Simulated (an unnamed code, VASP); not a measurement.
**CF in two plane-wave programs**

Aim: how closely do two programs agree when they are given the same cell, functional and k mesh? Of the first pair: The structure shown is the start of the unnamed-code relaxation below; VASP solves that cell, so the two are compared at the walk's first step.

Program: the unnamed code. Level of theory: plane waves, with VASP 6.6.1 beside it; PBEsol with D3(BJ). Results are calculated unless marked as measured.

**1. Set-up**

The cell holds 8 atoms: 4 C and 4 F. Its edges and angles: a = 2.610 Å, b = 2.610 Å, c = 45.600 Å, α = 90.0°, β = 90.0°, γ = 120.0°. Vacuum lies along c.

Structure file:

```cif
data_structure
_symmetry_space_group_name_H-M 'P 1'
_symmetry_Int_Tables_number 1
_cell_length_a 2.6100
_cell_length_b 2.6100
_cell_length_c 45.6000
_cell_angle_alpha 90.000
_cell_angle_beta 90.000
_cell_angle_gamma 120.000
_cell_volume 269.01
loop_
_atom_site_label
_atom_site_type_symbol
_atom_site_fract_x
_atom_site_fract_y
_atom_site_fract_z
_atom_site_occupancy
C1 C 0.33333 0.66667 0.44013 1
C2 C 0.66667 0.33333 0.42917 1
C3 C 0.66667 0.33333 0.57083 1
C4 C 0.00000 0.00000 0.55987 1
F5 F 0.33333 0.66667 0.47039 1
F6 F 0.66667 0.33333 0.39890 1
F7 F 0.66667 0.33333 0.60110 1
F8 F 0.00000 0.00000 0.52961 1
```

**2. The unnamed code: relaxation, PBEsol with D3(BJ)**

The unnamed code runs on its PAW soft_1 files.

The two programs are compared at the cell with which this relaxation starts, whose forces are those of its first step.

The input, input.yaml:

```yaml
crystal:
  lattice:
    - [2.61, 0.0, 0.0]
    - [-1.305, 2.2603263039, 0.0]
    - [0.0, 0.0, 45.6]
  atoms:
    - { symbol: C, position: [0.3333333333, 0.6666666667, 0.4401315789] }
    - { symbol: C, position: [0.6666666667, 0.3333333333, 0.4291666667] }
    - { symbol: F, position: [0.3333333333, 0.6666666667, 0.4703947368] }
    - { symbol: F, position: [0.6666666667, 0.3333333333, 0.3989035087] }
    - { symbol: C, position: [0.6666666667, 0.3333333333, 0.5708333333] }
    - { symbol: C, position: [0.0, 0.0, 0.5598684211] }
    - { symbol: F, position: [0.6666666667, 0.3333333333, 0.6010964913] }
    - { symbol: F, position: [0.0, 0.0, 0.5296052632] }
  periodic: [true, true, false]
kpoints:
  mp_grid: { grid: [9, 9, 1] }
hamiltonian:
  xc: pbesol
  dispersion: d3bj
  pseudopotentials: { kind: paw, paw: { folder: soft_1 }, xc_functional: pbe }
scf:
  occupations: { method: fermi_dirac, width: 0.02 }
relax:
  f_tol: 0.01
  max_steps: 100
  cell: {}
output:
  write_density: true
  write_potential: true
  elf: true
  volumetric_format: npy
```

Started as:

```console
$ dft run input.yaml --threads 4 --pin off --max-ram 17510MiB --backend cpu --events-out ev --progress --plain --runs-dir out
```

Numbers of over 12 decimals in the logs are rounded to 6 here.

The program printed:

```text
Engine: dft, aarch64-unknown-linux-gnu
Pseudopotentials: kind: paw
Pseudopotential: C, paw, valence charge 4, recommended cutoff 420 eV (normal), soft_1/C.paw
Pseudopotential: F, paw, valence charge 7, recommended cutoff 420 eV (normal), soft_1/F.paw
Functional definition: PBEsol
  exchange = pbesol_x
  correlation = pbesol_c
Crystal: 8 atoms, lattice volume = 269.015 Å³
Basis set: ecut = 420 eV, 5391 PW (Γ), exchange–correlation on 36×36×640 points (8 copies of the dense FFT grid, shifted against one another)
Bands: 30, of which v1, the nominal top of the filled ones, is band 22 counted from 1 (21 counted from 0)
Symmetry: 12 space group operations
Space group: P-3m1 (ITA 164), of the structure as read, at distance tolerance 6.5e-5 Å
k-points: 12 of 81
Non-local potential: C, projectors of the file, l = 0: 2, l = 1: 2, l = 2: 1
Non-local potential: F, projectors of the file, l = 0: 2, l = 1: 2, l = 2: 1
PAW form: soft (Blöchl's): semilocal exchange-correlation on the pseudo side does not see the compensation charge
PAW frozen core: C, regenerated for the run's functional, and the local potential with it (the file was generated under x = pbe(κ = 0.804, μ = 0.219515), c = pbe(β = 0.066725))
PAW frozen core: F, regenerated for the run's functional, and the local potential with it (the file was generated under x = pbe(κ = 0.804, μ = 0.219515), c = pbe(β = 0.066725))
PAW one-centre angular grid: C, 110 points (default); XC on 64 Gauss nodes
PAW one-centre angular grid: F, 110 points (default); XC on 64 Gauss nodes
Initial density: superposition of atomic densities (neutral atoms: chi_scale 0, normalization atom)
Initial wavefunctions: pseudopotential atomic-orbital guess
Functional: x = pbesol(κ = 0.804, μ = 0.123457), c = pbesol(β = 0.046)
SCF iter   1: F=—  HF=-4186.275156 eV  |F-HF|=—  |Δ(HF+E_count)|=         —  Δρ=6.16e-2  dr2=4.44e0  ethr=3.10e-3  ⟨swp⟩=11.7  Hψ=2496  notcnv=0
preconditioner: auto → Resta (q_TF=auto, 2.018 Å⁻¹)  ε∞=1.7  [insulator: Δε(μ)=3.477 eV  Ē_g=18.574 eV  σ=0.020 eV  W_gap=1.00  n_scr=28 (ndim 8)  ℏωp=15.0 eV  f_vac=0.738  D(μ)=0.00/eV (n_scr^D=0)  ε∞_Penn≈1.7  vacuum switching on, ρ_ref=2.5e-2 e/Å³]
SCF iter   2: F=—  HF=-4185.092637 eV  |F-HF|=—  |Δ(HF+E_count)|=    1.18e0  Δρ=2.92e-2  dr2=8.17e-1  ethr=3.10e-3  ⟨swp⟩=2.7  Hψ=796  notcnv=0  defer=38
SCF iter   3: F=—  HF=-4184.923280 eV  |F-HF|=—  |Δ(HF+E_count)|=   1.69e-1  Δρ=1.17e-2  dr2=2.21e-1  ethr=1.86e-3  ⟨swp⟩=3.4  Hψ=799  notcnv=0  defer=40
SCF iter   4: F=—  HF=-4184.878425 eV  |F-HF|=—  |Δ(HF+E_count)|=   4.49e-2  Δρ=1.46e-3  dr2=2.28e-3  ethr=5.03e-4  ⟨swp⟩=2.7  Hψ=754  notcnv=0  defer=40
SCF iter   5: F=—  HF=-4184.878248 eV  |F-HF|=—  |Δ(HF+E_count)|=   1.77e-4  Δρ=3.76e-4  dr2=2.89e-4  ethr=5.19e-6  ⟨swp⟩=3.4  Hψ=953  notcnv=0  defer=40
SCF iter   6: F=—  HF=-4184.878222 eV  |F-HF|=—  |Δ(HF+E_count)|=   2.55e-5  Δρ=2.04e-4  dr2=1.31e-4  ethr=6.57e-7  ⟨swp⟩=3.6  Hψ=807  notcnv=0  defer=40
SCF iter   7: F=—  HF=-4184.878206 eV  |F-HF|=—  |Δ(HF+E_count)|=   1.64e-5  Δρ=4.28e-5  dr2=1.86e-6  ethr=2.98e-7  ⟨swp⟩=2.5  Hψ=511  notcnv=0  defer=40
SCF iter   8: F=—  HF=-4184.878283 eV  |F-HF|=—  |Δ(HF+E_count)|=   7.70e-5  Δρ=9.49e-6  dr2=1.20e-7  ethr=4.23e-9  ⟨swp⟩=3.2  Hψ=787  notcnv=0  defer=40
SCF iter   9: F=-4184.878283 eV  HF=-4184.878283 eV  |F-HF|=4.80e-9  |Δ(HF+E_count)|=   8.33e-8  Δρ=2.77e-6  dr2=1.44e-8  ethr=2.27e-10  ⟨swp⟩=13.0  Hψ=3206  notcnv=0
SCF 1 converged in 9 iterations: F = -4184.878283 eV  dr2 = 1.44e-8
  greatest PAW one-centre occupation: 0.933 electrons in one spin orbital (limit 2), on the F atom at site 7 (counted from 0), in its partial waves of l = 0
relax step   1: F+E_penalty+E_count = -4184.87828270 eV  Δ(F+E_penalty+E_count) = +0.000e0 eV  max|allowed force component| = 7.383e-1 eV/Å  Δτ_max = 0.0000 Å  P = -6.775 N/m  Ω = 269.015 Å³  fix = [c, alpha, beta]  reactions: c -0.000 N/m  (9 SCF iters, dr2 threshold 1.00e-7 eV, accepted)
[...]
relax step   8: F+E_penalty+E_count = -4184.93994152 eV  Δ(F+E_penalty+E_count) = +5.970e-7 eV  max|allowed force component| = 9.919e-5 eV/Å  Δτ_max = 0.0008 Å  P = -0.000 N/m  Ω = 262.358 Å³  energy of the carried Pulay correction = +3.569e-4 eV  fix = [c, alpha, beta]  reactions: c -0.000 N/m  (6 SCF iters, dr2 threshold 9.50e-9 eV, accepted)
[...]
relax step   9: F+E_penalty+E_count = -4184.93962641 eV  Δ(F+E_penalty+E_count) = +3.151e-4 eV  max|allowed force component| = 1.248e-4 eV/Å  Δτ_max = 0.0000 Å  P = -0.006 N/m  Ω = 262.358 Å³  fix = [c, alpha, beta]  reactions: c -0.000 N/m  stress off target by 5.96e-3 N/m on what of the cell is left free  SCF on the basis re-selected at this cell (its energy is not comparable with the rows above)  (6 SCF iters)
basis re-selected at this cell: Δ(F+E_penalty+E_count) = +3.151e-4 eV, ΔP = -0.006 N/m vs the last step (what re-selecting the basis moved, of the pressure what is left beyond the Pulay correction that the steps carried, after the strain that the cell walked since its last selection, with what the two solves' SCF thresholds leave and, on support functions, any second-order correction that the steps lacked; it is no m [...]
WARN: The output density's exchange-correlation potential varies sharply where the density is thin. Do not read a vacuum level from v_tot or v_xc, or from such a field of the output density. On a cell that repeats whose density bears no net charge and no dipole along the vacuum's axis use v_es (v_loc + v_h of the components); under efield.dipole_correction with no amplitude use v_es + v_field, which holds any externa [...]
SCF converged after 6 iterations
Free energy (F): -4184.939626 eV
Harris-Foulkes:  -4184.939626 eV  (|F-HF|=1.75e-10)
Internal energy: -4184.939626 eV  (E = F + TS)
E sigma→0 (E₀):  -4184.939626 eV
Fermi energy:    -6.080538 eV
--- Per-component energies (eV) ---
  E_band       = -766.016235
  E_kinetic    = 1138.645523
  E_local      = -236648.802340  (includes V_loc(G=0)·N_el)
  E_nonlocal   = 441.848001
  E_hartree    = 117620.783862
  E_xc         = -487.863779
  E_vxc        = -619.635496  (∫ρ·V_xc dr)
  E_paw        = -1174.958312  (= ΣΔE_a)
  E_vpaw       = -319.642488  (= ΣTr[D̂ρ^β])
  E_aug_tail   = 0.002751  (compensation charges beyond the density's cutoff)
  E_ewald      = 114925.537150
  E_disp       = -0.386656  (pairwise vdW)
  E_core_change = 0.254173  (= ΣΔE_core)
  E_smearing   = -0.000000  (= −TS)
  E_closure    = 0.000000  (closes the sum)
  Σ components = -4184.939626   (vs F -4184.939626, Δ=0.00e0)
--- Forces (eV/Å), atoms counted from 1 ---
  atom   1  C      0.00000000    -0.00000000    -0.00005287
  atom   2  C      0.00000000     0.00000000    -0.00009228
  atom   3  F      0.00000000     0.00000000    -0.00000088
  atom   4  F     -0.00000000    -0.00000000     0.00012480
  atom   5  C     -0.00000000    -0.00000000     0.00009228
  atom   6  C      0.00000000     0.00000000     0.00005287
  atom   7  F      0.00000000     0.00000000    -0.00012480
  atom   8  F     -0.00000000    -0.00000000     0.00000088
  max |Σ_I F_I| component: 6.94e-18 eV/Å
--- 2D stress c σ (N/m, compression-positive) ---
       -0.005957       0.000000      -0.000000
        0.000000      -0.005957       0.000000
       -0.000000       0.000000      -0.000000
  P = ½ c Tr σ = -0.0060 N/m
--- Band table (eV; the first three rows and the last of 12) ---
  k-point 0: bands = [... 18 lower, -7.5775, -7.5775, -7.5693, -7.5693, -4.6158, -4.3306, -0.1662, -0.1571, ... 4 higher]
  k-point 1: bands = [... 18 lower, -8.3584, -8.3511, -7.8685, -7.8574, -3.9996, -3.7228, -0.0806 (-0.0807°), -0.0515 (-0.0515°), ... 4 higher]
  k-point 2: bands = [... 18 lower, -9.8006, -9.7638, -8.4018, -8.3840, -3.0727, -2.9018, 0.1559 (0.1559°), 0.2940 (0.2940°), ... 4 higher]
  k-point 11: bands = [... 18 lower, -11.3863, -11.3215, -10.7232, -10.7232, 1.4093, 1.4110, 1.4110, 1.4215, ... 4 higher]
  ° read free of the cell's end (the report's vacuum.weakly_bound_levels)
--- Relaxed structure (7 steps of the walk, 7 accepted, 2 SCFs on fresh bases) ---
  F+E_penalty+E_count = -4184.93962641 eV   max|allowed force component| = 1.248e-4 eV/Å   (the final SCF, on the basis selected at the relaxed cell)
  cell:  # Å, volume = 262.3582 Å³
    - [2.577506, 0.0, 0]
    - [-1.288753, 2.232185, 0]
    - [0, 0, 45.6]
  atoms:
    - { symbol: C, position: [0.333333, 0.666667, 0.441099] }
    - { symbol: C, position: [0.666667, 0.333333, 0.430282] }
    - { symbol: F, position: [0.333333, 0.666667, 0.470994] }
    - { symbol: F, position: [0.666667, 0.333333, 0.400381] }
    - { symbol: C, position: [0.666667, 0.333333, 0.569718] }
    - { symbol: C, position: [1.4626756320672913e-19, 1.387778780943006e-17, 0.558901] }
    - { symbol: F, position: [0.666667, 0.333333, 0.599619] }
    - { symbol: F, position: [9.711070334628377e-19, 1.387778780943006e-17, 0.529006] }
```

Elapsed: 13 s, on 4 threads of Arm Neoverse V2, shared host; peak memory 0.6 GiB.

Reading the cycles: dr2 is the Hartree energy of the density residual (eV), the measure of convergence; HF is the Harris–Foulkes estimate of the energy, which meets the free energy F at convergence.

[end of part 1 of 2]

[Lines on the potential files, build, host, timing and source positions are cut from VASP's logs without a mark.]

[Logs are printed without paths, hosts, clocks, repeated set-up lines and the standing remarks that a program may print on its own settings, such as how far it seeks lower states.]

[Hosts, paths, dates, database ids (printed as entryN), source tags and the programs' standing remarks are cut or masked in the printed files.]

[VASP runs that did not converge can be left out without a line of their own.]
